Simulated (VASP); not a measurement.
Here is a VASP 6.6.1 calculation.

Contents of INCAR:

```
SYSTEM = TeRu
PREC = Accurate ; ENCUT = 520
EDIFF = 1E-6 ; ISMEAR = 0
SIGMA = 0.05 ; LREAL = .False.
LASPH = .True. ; NELM = 100
ALGO = Normal ; ISIF = 2
LWAVE = .False. ; LCHARG = .False.
ISPIN = 2 ; MAGMOM = 1 -1 0 0
LORBIT = 11 ; LMAXMIX = 4
LDAU = .True. ; LDAUTYPE = 2
LDAUL = 2 -1 ; LDAUU = 2 0
LDAUJ = 0 0 ; LDAUPRINT = 1
GGA = PS
```

The input KPOINTS:

```
Automatic mesh
0
Gamma
  5 5 5
  0 0 0
```

Contents of POSCAR:

```
TeRu
1.0
    0.0000000000      3.1139297200      3.1139297200
    3.1139297200      0.0000000000      3.1139297200
    6.2278594400      6.2278594400      0.0000000000
Ru Te
2 2
Direct
    0.0000000000      0.0000000000      0.0000000000
    0.0000000000      0.0000000000      0.5000000000
    0.2500000000      0.2500000000      0.1250000000
    0.2500000000      0.2500000000      0.6250000000
```

Potentials or basis: VASP PAW PBE potentials, release 64 (Ru_pv, Te).

Command:

```sh
$ cat potpaw_PBE.64/Ru_pv/POTCAR potpaw_PBE.64/Te/POTCAR > POTCAR
$ mpirun -np 1 vasp_std > vasp.out
```

Estimate the site moments.

Ru +1.08, -1.08; Te -0.05, +0.05 μB.

What does it give for the band gap on the k mesh?

None (metal or under the smearing width).

What does it give for the pressure?

-11.5 GPa.

What does it give for the net moment?

0.00 μB per cell.

Eigenvalues of the final occupation matrices:
| site | spin | trace | eigenvalues |
| --- | --- | --- | --- |
| site 1 d | 1 | 3.61 | 0.67 0.67 0.70 0.78 0.78 |
| site 1 d | 2 | 2.54 | 0.35 0.35 0.39 0.72 0.72 |
| site 2 d | 1 | 2.54 | 0.35 0.35 0.39 0.72 0.72 |
| site 2 d | 2 | 3.61 | 0.67 0.67 0.70 0.78 0.78 |

Caveat: the PAW data sets were made with another functional, which shifts forces and pressure a little; the U is typed as a test and isn't derived for this compound. Spin-orbit coupling is left out, which matters for the levels of Te.

Cost: the PBEsol+U single point behind this (4 atoms in its input) needed 2.4 min of wall time on one MPI rank of Intel Xeon 6975P-C (Granite Rapids). The host was shared with other jobs, which can slow a run.
